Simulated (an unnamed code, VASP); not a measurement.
**CuF in two plane-wave programs**

One calculation is typed for both programs; each brings its own data sets and cutoff. How far apart do they land? The cell is generated by rule, not measured, and may not be a known phase. The cell is taken from a series of runs on this material, whose earlier steps may have relaxed or scaled it; both programs get it as it stands.

Method: plane waves, with VASP 6.6.1 beside it; single point at r2SCAN, in the unnamed code.

The structure was built from a prototype and need not be the compound's stable phase.

### Step 1. The starting structure

Symmetry: Pmma, No. 51, orthorhombic system. Conventional cell: a = 5.477 Å, b = 2.738 Å, c = 2.738 Å, α = 90.00°, β = 90.00°, γ = 90.00°. Nearest to Cu lie 4 F at 2.20 Å. Nearest to F lie 4 Cu at 2.20 Å. Farther neighbours and most contacts between anions are not listed.

As a file:

```xyz
4
Lattice="2.7385 0.0000 0.0000 0.0000 2.7385 0.0000 0.0000 0.0000 5.4769" Properties=species:S:1:pos:R:3 pbc="T T T"
Cu    0.0000    0.0000    0.0000
Cu    0.0000    0.0000    2.7385
F     1.3692    1.0492    1.3692
F     1.3692    1.6892    4.1077
```

### Step 2. VASP: single point, r2SCAN

A single point gives forces, pressure and levels at one fixed geometry, so differences don't come from the geometry; what else differs is listed under the comparison.

Lines of VASP's logs that name or quote its potential files are left out.

Input file INCAR:

```
SYSTEM = CuF
PREC = Accurate
ENCUT = 660
EDIFF = 1E-06
NELM = 120
ISMEAR = 1
SIGMA = 0.15
LREAL = .FALSE.
ALGO = Normal
METAGGA = R2SCAN
LASPH = .TRUE.
NBANDS = 24
LORBIT = 11
LWAVE = .FALSE.
LCHARG = .FALSE.
ISIF = 2
GGA_COMPAT = .FALSE.
LMIXTAU = .TRUE.
KPAR = 2
```

Input file POSCAR:

```
CuF
1.0
    2.7384665451      0.0000000000      0.0000000000
    0.0000000000      2.7384665451      0.0000000000
    0.0000000000      0.0000000000      5.4769330902
Cu F
2 2
Direct
    0.0000000000      0.0000000000      0.0000000000
    0.0000000000      0.0000000000      0.5000000000
    0.5000000000      0.3831462811      0.2500000000
    0.5000000000      0.6168537189      0.7500000000
```

Input file KPOINTS:

```
Automatic mesh
0
Gamma
14 14 8
0 0 0
```

The projector-augmented-wave data sets are Cu and F (PBE family, release 64).

Run with:

```console
$ mpirun -np 2 vasp_std
```

Numbers of over 12 decimals in the logs are rounded to 6 here.

Log:

```text
[banner, memory and clock lines left out]
running    2 mpi-ranks, on    1 nodes
 distrk:  each k-point on    1 cores,    2 groups
 distr:  one band on    1 cores,    1 groups

 POSCAR found type information on POSCAR CuF
 POSCAR found :  2 types and       4 ions
|                                                                             |
|               ----> ADVICE to this user running VASP <----                  |
|                                                                             |
|     You enforced a specific xc type in the INCAR file but a different       |
|     [... a line on the potential file left out ...]
|     I HOPE YOU KNOW WHAT YOU ARE DOING!                                     |
|                                                                             |

 LDA part: xc-table for (None), standard interpolation
 POSCAR, INCAR and KPOINTS ok, starting setup
 FFT: planning ... GRIDC
 FFT: planning ... GRID_SOFT
 FFT: planning ... GRID
 WAVECAR not read
 entering main loop
       N       E                     dE             d eps       ncg     rms          rms(c)
DAV:   1     0.350307510306E+03    0.35031E+03   -0.21633E+04 16472   0.293E+03
DAV:   2     0.475272937440E+01   -0.34555E+03   -0.32598E+03 15704   0.494E+02
DAV:   3    -0.399932011310E+02   -0.44746E+02   -0.43224E+02 19888   0.196E+02
DAV:   4    -0.411592114861E+02   -0.11660E+01   -0.11636E+01 18152   0.330E+01
DAV:   5    -0.411733925268E+02   -0.14181E-01   -0.14181E-01 20152   0.326E+00    0.875E+00
DAV:   6    -0.350196198189E+02    0.61538E+01   -0.17480E+01 20352   0.886E+01    0.793E+00
DAV:   7    -0.305948196312E+02    0.44248E+01   -0.33894E+00 20496   0.480E+01    0.291E+00
DAV:   8    -0.313559506102E+02   -0.76113E+00   -0.97218E-01 20744   0.200E+01    0.710E-01
DAV:   9    -0.312922172607E+02    0.63733E-01   -0.34595E-01 17120   0.807E+00    0.109E+00
DAV:  10    -0.315847059654E+02   -0.29249E+00   -0.37812E-01 20752   0.993E+00    0.602E-01
DAV:  11    -0.315874720449E+02   -0.27661E-02   -0.87094E-03 21200   0.109E+00    0.505E-01
DAV:  12    -0.315914424214E+02   -0.39704E-02   -0.10909E-02 20448   0.137E+00    0.251E-01
DAV:  13    -0.315915847844E+02   -0.14236E-03   -0.30900E-03 23216   0.920E-01    0.129E-01
DAV:  14    -0.315914985983E+02    0.86186E-04   -0.13327E-04 18992   0.138E-01    0.109E-01
DAV:  15    -0.315912911560E+02    0.20744E-03   -0.87628E-04 20560   0.477E-01    0.256E-02
DAV:  16    -0.315913625701E+02   -0.71414E-04   -0.45469E-05 17824   0.902E-02    0.199E-02
DAV:  17    -0.315913579816E+02    0.45886E-05   -0.11020E-05 23744   0.398E-02    0.866E-03
DAV:  18    -0.315913557832E+02    0.21984E-05   -0.19383E-06 11048   0.339E-02    0.316E-03
DAV:  19    -0.315913570445E+02   -0.12613E-05   -0.27905E-06 14480   0.192E-02    0.112E-03
DAV:  20    -0.315913570943E+02   -0.49889E-07   -0.25447E-07  7888   0.792E-03
   1 F= -.31591357E+02 E0= -.31596580E+02  d E =0.156683E-01
```

OUTCAR, selected parts (step 2):

```text
ion  position               nearest neighbor table
   1  0.000  0.000  0.000-   3 2.20   4 2.20   3 2.20   4 2.20   2 2.74   2 2.74
   2  0.000  0.000  0.500-   3 2.20   4 2.20   3 2.20   4 2.20   1 2.74   1 2.74
   3  0.500  0.383  0.250-   1 2.20   2 2.20   1 2.20   2 2.20
   4  0.500  0.617  0.750-   1 2.20   2 2.20   1 2.20   2 2.20

  LATTYP: Found a simple tetragonal cell.
 ALAT       =     2.7384665451
 C/A-ratio  =     2.0000000000

 Subroutine GETGRP returns: Found  8 space group operations
 (whereof  4 operations were pure point group operations)

The static configuration has the point symmetry C_2h.
 The point group associated with its full space group is D_2h.

 Found    320 irreducible k-points:

   k-points           NKPTS =    320   k-points in BZ     NKDIM =    320   number of bands    NBANDS=     24

   dimension x,y,z NGX =    24 NGY =   24 NGZ =   48
   dimension x,y,z NGXF=    48 NGYF=   48 NGZF=   96

   ENCUT  =  660.0 eV  48.51 Ry    6.96 a.u.   5.74  5.74 11.47*2*pi/ulx,y,z

   NELECT =      36.0000    total number of electrons

 k-points in reciprocal lattice and weights: Automatic mesh
   0.00000000  0.00000000  0.00000000       0.001
   0.07142857  0.00000000  0.00000000       0.001
   0.00000000  0.07142857  0.00000000       0.001
   0.14285714  0.00000000  0.00000000       0.001
   0.00000000  0.14285714  0.00000000       0.001
   0.21428571  0.00000000  0.00000000       0.001
   0.00000000  0.21428571  0.00000000       0.001
   0.28571429  0.00000000  0.00000000       0.001
   0.00000000  0.28571429  0.00000000       0.001
[...]
-0.42857143  0.50000000  0.50000000       0.001
   0.50000000  0.50000000  0.50000000       0.001

 average (electrostatic) potential at core
       1 -69.8699       2 -69.8699       3 -79.7008       4 -79.7008

 E-fermi :   5.0654

 k-point     1 :       0.0000    0.0000    0.0000
  band No.  band energies     occupation
    ...
     15       4.5486      2.00001
     16       4.5815      2.00005
     17       4.6738      2.00139
     18       4.8239      2.04519
     19       5.0419      1.26166
     20       9.6182      0.00000
     21      10.3502      0.00000
     22      20.4327      0.00000
     23      20.9001      0.00000
     24      21.6185      0.00000

 k-point     2 :       0.0714    0.0000    0.0000
  band No.  band energies     occupation
    ...
     15       4.5357      2.00001
     16       4.5958      2.00009
     17       4.6703      2.00124
     18       4.8794      2.07084
     19       4.9871      1.76389
     20       9.8404      0.00000
     21      10.3268      0.00000
     22      19.9856      0.00000
     23      20.5389      0.00000
     24      21.5418      0.00000

 k-point     3 :       0.0000    0.0714    0.0000
  band No.  band energies     occupation
    ...
     15       4.5441      2.00001
     16       4.5653      2.00003
     17       4.6764      2.00151
     18       4.7872      2.02482
     19       5.0335      1.35177
     20       9.8396      0.00000
     21      10.3422      0.00000
     22      19.5975      0.00000
     23      20.9566      0.00000
     24      20.9879      0.00000

  Total        0.9460592      0.7737749      0.7772288      0.0000000      0.0000000      0.0000000
  in kB       36.9042681     30.1837308     30.3184594      0.0000000      0.0000000      0.0000000
  external PRESSURE =      32.4688194 kB  Pullay stress =       0.0000000 kB

  energy-cutoff  :      660.00
  volume of cell :       41.07
      direct lattice vectors                 reciprocal lattice vectors
     2.738466545  0.000000000  0.000000000     0.365167872  0.000000000  0.000000000
     0.000000000  2.738466545  0.000000000     0.000000000  0.365167872  0.000000000
     0.000000000  0.000000000  5.476933090     0.000000000  0.000000000  0.182583936

 POSITION                                       TOTAL-FORCE (eV/Angst)
 -----------------------------------------------------------------------------------
      0.00000      0.00000      0.00000         0.000000      0.000000     -0.000000
      0.00000      0.00000      2.73847         0.000000      0.000000     -0.000000
      1.36923      1.04923      1.36923         0.000000     -0.188723     -0.000000
      1.36923      1.68923      4.10770         0.000000      0.188723      0.000000
 -----------------------------------------------------------------------------------
    total drift:                                0.000000     -0.000000      0.000000

  FREE ENERGIE OF THE ION-ELECTRON SYSTEM (eV)
  ---------------------------------------------------
  free  energy   TOTEN  =       -31.5913570943 eV

  energy  without entropy=      -31.6070253728  energy(sigma->0) =      -31.59657985

 total charge
# of ion       s       p       d       tot
------------------------------------------
    1        0.215   0.167   9.453   9.834
    2        0.215   0.167   9.453   9.834
    3        1.748   4.326   0.000   6.074
    4        1.748   4.326   0.000   6.074
--------------------------------------------------
tot          3.926   8.986  18.905  31.817

[... 3 further parts left out ...]
```

This run has no spin polarisation, although Cu can carry a moment. The PAW data sets were made with PBE, which is usual practice but a small mismatch for other functionals. Oxides and halides of Cu are often magnetic insulators, and a metal at this level, without U or exact exchange, may be an artefact.

### Step 3. The unnamed code: single point, r2SCAN

The unnamed code runs on its default PAW (the set named soft_2) files.

The same cell, functional, mesh and smearing now go to the unnamed code, which takes its cutoff from its data sets.

Input file input.yaml:

```yaml
crystal:
  lattice:
    - [2.7384665451, 0.0, 0.0]
    - [0.0, 2.7384665451, 0.0]
    - [0.0, 0.0, 5.4769330902]
  atoms:
    - { symbol: Cu, position: [0.0, 0.0, 0.0] }
    - { symbol: Cu, position: [0.0, 0.0, 0.5] }
    - { symbol: F, position: [0.5, 0.3831462811, 0.25] }
    - { symbol: F, position: [0.5, 0.6168537189, 0.75] }
kpoints:
  mp_grid: { grid: [14, 14, 8] }
hamiltonian:
  xc: r2scan
scf:
  occupations: { method: methfessel_paxton, width: 0.15 }
output:
  forces: true
  stress: true
  eigenvalues: true
```

Run with:

```console
$ dft run input.yaml --threads 4 --pin off --max-ram 7168MiB --backend cpu --events-out ev --progress --plain --runs-dir out
```

Log:

```text
Engine: dft, aarch64-unknown-linux-gnu
Pseudopotentials: kind: paw
Pseudopotential: Cu, paw, valence charge 19, recommended cutoff 500 eV (meta_gga), Cu.paw
Pseudopotential: F, paw, valence charge 7, recommended cutoff 500 eV (meta_gga), F.paw
Functional definition: r2SCAN
  parameter k0 = 0.174
  parameter k1 = 0.065
  parameter a1 = 4.9479
  exchange = r2scan_x(k0 = k0, k1 = k1, a1 = a1)
  correlation = r2scan_c
Crystal: 4 atoms, lattice volume = 41.073 Å³
Basis set: ecut = 500 eV, 983 PW (Γ), exchange–correlation on 80×80×160 points (64 copies of the dense FFT grid, shifted against one another)
Bands: 32, of which v1, the nominal top of the filled ones, is band 26 counted from 1 (25 counted from 0)
Symmetry: 8 space group operations
Space group: Pmma (ITA 51), of the structure as read, at distance tolerance 3.5e-5 Å
k-points: 320 of 1568
Non-local potential: Cu, projectors of the file, l = 0: 3, l = 1: 2, l = 2: 3, l = 3: 1
Non-local potential: F, projectors of the file, l = 0: 2, l = 1: 2, l = 2: 1
PAW form: soft (Blöchl's): semilocal exchange-correlation on the pseudo side does not see the compensation charge
PAW frozen core: Cu, regenerated for the run's functional (the file was generated under x = pbe(κ = 0.804, μ = 0.219515), c = pbe(β = 0.066725))
PAW frozen core: F, regenerated for the run's functional (the file was generated under x = pbe(κ = 0.804, μ = 0.219515), c = pbe(β = 0.066725))
PAW one-centre angular grid: Cu, 590 points (default); XC on 160 Gauss nodes
PAW one-centre angular grid: F, 302 points (default); XC on 160 Gauss nodes
Initial density: superposition of atomic densities (neutral atoms: chi_scale 0, normalization atom), corrected by the library's trained network
Initial wavefunctions: pseudopotential atomic-orbital guess
Functional: x = r2scan, c = r2scan; τ floored in thin density (d = 2e-4 eV/Å³)
SCF iter   1: F=—  HF=-14879.919790 eV  |F-HF|=—  |Δ(HF+E_count)|=         —  Δρ=4.34e-2  dr2=4.31e-1  dr2_τ=4.00e-2  ethr=1.77e-3  ⟨swp⟩=4.6  Hψ=34685  notcnv=0  defer=4
preconditioner: auto → Kerker (q_TF=auto, 2.838 Å⁻¹)  [metal: Δε(μ)=0.004 eV  Ē_g=13.997 eV  σ=0.150 eV  W_gap=0.02  n_scr=16 (ndim 8)  ℏωp=34.8 eV  f_vac=0.000  D(μ)=2.03/eV (n_scr^D=16)]
SCF iter   2: F=—  HF=-14879.892564 eV  |F-HF|=—  |Δ(HF+E_count)|=   2.72e-2  S|Δr|=    0.00e0  Δρ=1.14e-2  dr2=2.47e-2  dr2_τ=6.41e-3  ethr=8.29e-4  ⟨swp⟩=2.0  Hψ=17475  notcnv=0  defer=445
SCF iter   3: F=—  HF=-14879.869595 eV  |F-HF|=—  |Δ(HF+E_count)|=   2.30e-2  S|Δr|=    0.00e0  Δρ=1.22e-2  dr2=4.00e-2  dr2_τ=6.78e-4  ethr=4.75e-5  ⟨swp⟩=2.0  Hψ=19531  notcnv=0  defer=445
SCF iter   4: F=—  HF=-14879.861711 eV  |F-HF|=—  |Δ(HF+E_count)|=   7.88e-3  S|Δr|=    0.00e0  Δρ=3.91e-3  dr2=4.83e-3  dr2_τ=2.20e-4  ethr=4.75e-5  ⟨swp⟩=1.0  Hψ=12806  notcnv=0  defer=439
SCF iter   5: F=—  HF=-14879.861160 eV  |F-HF|=—  |Δ(HF+E_count)|=   5.51e-4  S|Δr|=    0.00e0  Δρ=1.01e-3  dr2=1.90e-4  dr2_τ=3.75e-5  ethr=9.30e-6  ⟨swp⟩=2.0  Hψ=12998  notcnv=0  defer=439
SCF iter   6: F=—  HF=-14879.861343 eV  |F-HF|=—  |Δ(HF+E_count)|=   1.84e-4  S|Δr|=    0.00e0  Δρ=3.88e-4  dr2=4.97e-5  dr2_τ=2.16e-6  ethr=3.66e-7  ⟨swp⟩=2.0  Hψ=13335  notcnv=0  defer=439
SCF iter   7: F=—  HF=-14879.861327 eV  |F-HF|=—  |Δ(HF+E_count)|=   1.62e-5  S|Δr|=    0.00e0  Δρ=7.49e-5  dr2=1.05e-6  dr2_τ=1.87e-7  ethr=9.55e-8  ⟨swp⟩=2.9  Hψ=16895  notcnv=0  defer=439
SCF iter   8: F=-14879.861327 eV  HF=-14879.861327 eV  |F-HF|=1.40e-8  |Δ(HF+E_count)|=   1.09e-7  S|Δr|=    0.00e0  Δρ=1.19e-5  dr2=4.69e-8  dr2_τ=5.07e-9  ethr=1.92e-10  ⟨swp⟩=7.0  Hψ=43608  notcnv=0
SCF 1 converged in 8 iterations: F = -14879.861327 eV  dr2 = 4.69e-8
  greatest PAW one-centre occupation: 1.001 electrons in one spin orbital (limit 2), on the Cu atom at site 1 (counted from 0), in its partial waves of l = 1
SCF converged after 8 iterations
Stability not checked: this state was not tested for a lower state beside it, because cold or Methfessel-Paxton smearing, or corrected tetrahedra, fill the levels in a way that the test cannot read (fill_not_monotonic; see scf.lower_state_search)
Free energy (F): -14879.861327 eV
Harris-Foulkes:  -14879.861327 eV  (|F-HF|=1.40e-8)
Internal energy: -14879.876948 eV  (E = F + TS)
E sigma→0 (E₀):  -14879.865232 eV
Entropy (-TS):   0.015621 eV (3.905 meV/atom)
Fermi energy:    11.509744 eV
--- Per-component energies (eV) ---
  E_band       = -899.101395
  E_kinetic    = 1017.982898
  E_local      = -9849.155423  (includes V_loc(G=0)·N_el)
  E_nonlocal   = 987.185159
  E_hartree    = 4291.638111
  E_xc         = -319.376172
  E_vxc        = -469.486310  (∫ρ·V_xc dr)
  E_paw        = -3805.376532  (= ΣΔE_a)
  E_vpaw       = -1201.505419  (= ΣTr[D̂ρ^β])
  E_aug_tail   = 0.002564  (compensation charges beyond the density's cutoff)
  E_vtau       = 32.600944  (kinetic-family band-sum trace: ∫τ·v_τ [+ j·A + Jᵃ·Aᵃ] dr)
  E_ewald      = -7202.112554
  E_core_change = -0.664999  (= ΣΔE_core)
  E_smearing   = 0.015621  (= −TS)
  E_closure    = 0.000000  (closes the sum)
  Σ components = -14879.861327   (vs F -14879.861327, Δ=0.00e0)
--- Forces (eV/Å), atoms counted from 1 ---
  atom   1  Cu     0.00000000     0.00000000    -0.00000000
  atom   2  Cu     0.00000000     0.00000000     0.00000000
  atom   3  F      0.00000000    -0.21622456     0.00000000
  atom   4  F      0.00000000     0.21622456     0.00000000
  max |Σ_I F_I| component: 2.78e-17 eV/Å
--- Stress (GPa, compression-positive) ---
        3.582126       0.000000       0.000000
        0.000000       3.122895       0.000000
        0.000000       0.000000       2.908575
  P = ⅓ Tr σ = 3.2045 GPa (32.045 kbar)
--- Band table (eV; the first three rows and the last of 320) ---
  k-point 0: bands = [... 22 lower, 10.9911, 11.0268, 11.1145, 11.2735, 11.4858, 16.0915, 16.8108, 26.9067, ... 2 higher]
  k-point 1: bands = [... 22 lower, 10.9915, 11.0397, 11.0710, 11.3145, 11.4676, 15.2620, 17.7383, 26.3055, ... 2 higher]
  k-point 2: bands = [... 22 lower, 10.9649, 10.9832, 11.0862, 11.4160, 11.4799, 14.2567, 19.0318, 24.8146, ... 2 higher]
  k-point 319: bands = [... 22 lower, 11.3342, 11.3342, 11.3635, 11.3635, 17.1339, 17.1339, 20.1671, 20.1671, ... 2 higher]
```

The job ended after 11 s (4 threads of Arm Neoverse V1, shared host).

Reading the cycles: dr2 is the Hartree energy of the density residual (eV), the measure of convergence; HF is the Harris–Foulkes estimate of the energy, which meets the free energy F at convergence.

The run ends at a pressure of 3.20 GPa, with forces up to 0.22 eV/Å.

### Step 4. Differences

Known differences besides the PAW data sets themselves: VASP keeps PBE cores, the unnamed code makes them for the functional; the data sets differ in valence electrons: 52 a cell in the unnamed code, 36 in VASP; the data sets hold 52 valence electrons in the unnamed code (default PAW (the set named soft_2) files) and 36 in VASP; the cutoff is 500 eV in the unnamed code and 660 eV in VASP. Total energies have different zeros and are not compared.

Both answers:

| quantity | unnamed code | VASP | difference |
| --- | --- | --- | --- |
| pressure (GPa) | 3.20 | 3.25 | -0.04 |

Forces (eV/Å; atoms numbered as in POSCAR):

| atom | unnamed code x, y, z | VASP x, y, z |
| --- | --- | --- |
| Cu1 | 0.000, 0.000, 0.000 | 0.000, 0.000, 0.000 |
| Cu2 | 0.000, 0.000, 0.000 | 0.000, 0.000, 0.000 |
| F3 | 0.000, -0.216, 0.000 | 0.000, -0.189, 0.000 |
| F4 | 0.000, 0.216, 0.000 | 0.000, 0.189, 0.000 |

The forces differ by 11 meV/Å r.m.s., which is 14.6 % of the r.m.s. force of 0.08 eV/Å (both taken over all components).

### Step 5. VASP: single point, r2SCAN

With cell and atoms fixed, the geometry can't cause a difference; cores, projectors, grids and the points listed under the comparison can.

INCAR is that of step 2.

POSCAR, as its differences from that of step 2:

```diff
@@ -10,3 +10,3 @@
     0.0000000000      0.0000000000      0.5000000000
-    0.5000000000      0.3831462811      0.2500000000
-    0.5000000000      0.6168537189      0.7500000000
+    0.5000000000      0.3356744577      0.2500000000
+    0.5000000000      0.6643255423      0.7500000000
```

KPOINTS is that of step 2.

Run with:

```console
$ mpirun -np 2 vasp_std
```

Log:

```text
[banner, memory and clock lines left out]
running    2 mpi-ranks, on    1 nodes
[...]
[... a notice as in an earlier step ...]

 LDA part: xc-table for (None), standard interpolation
 POSCAR, INCAR and KPOINTS ok, starting setup
[...]
entering main loop
       N       E                     dE             d eps       ncg     rms          rms(c)
DAV:   1     0.351233009545E+03    0.35123E+03   -0.21647E+04 16480   0.294E+03
DAV:   2     0.511504505306E+01   -0.34612E+03   -0.32692E+03 15632   0.495E+02
DAV:   3    -0.398841817452E+02   -0.44999E+02   -0.43523E+02 19888   0.197E+02
DAV:   4    -0.410866690746E+02   -0.12025E+01   -0.11996E+01 18184   0.335E+01
[...]
DAV:  15    -0.316175862890E+02    0.56507E-04   -0.56729E-04 20688   0.377E-01    0.168E-02
DAV:  16    -0.316176275987E+02   -0.41310E-04   -0.38368E-05 18040   0.806E-02    0.793E-03
DAV:  17    -0.316176282803E+02   -0.68163E-06   -0.36753E-06 15968   0.159E-02
   1 F= -.31617628E+02 E0= -.31619680E+02  d E =0.615376E-02
```

OUTCAR, selected parts (step 5):

```text
  Total        2.0863107      1.2713888      1.8583644      0.0000000      0.0000000      0.0000000
  in kB       81.3836651     49.5948577     72.4918428      0.0000000      0.0000000      0.0000000
  external PRESSURE =      67.8234552 kB  Pullay stress =       0.0000000 kB

 POSITION                                       TOTAL-FORCE (eV/Angst)
 -----------------------------------------------------------------------------------
      0.00000      0.00000      0.00000         0.000000     -0.000000      0.000000
      0.00000      0.00000      2.73847         0.000000     -0.000000      0.000000
      1.36923      0.91923      1.36923         0.000000      0.005427     -0.000000
      1.36923      1.81923      4.10770         0.000000     -0.005427      0.000000
 -----------------------------------------------------------------------------------
    total drift:                                0.000000     -0.000000      0.000000

  FREE ENERGIE OF THE ION-ELECTRON SYSTEM (eV)
  ---------------------------------------------------
  free  energy   TOTEN  =       -31.6176282803 eV

  energy  without entropy=      -31.6237820372  energy(sigma->0) =      -31.61967953

[... 2 parts as in an earlier step ...]

[... 1 further part left out ...]
[key lines of the parts left out:]
E-fermi :   5.3020
```

The run ends at a pressure of 6.78 GPa, with forces up to 0.0054 eV/Å.

(Part 1 of 2 ends here.)

[Lines on the potential files, build, host, timing and source positions are cut from VASP's logs without a mark.]

[Logs are printed without paths, hosts, clocks, repeated set-up lines and the standing remarks that a program may print on its own settings, such as how far it seeks lower states.]

[Hosts, paths, dates, database ids (printed as entryN), source tags and the programs' standing remarks are cut or masked in the printed files.]
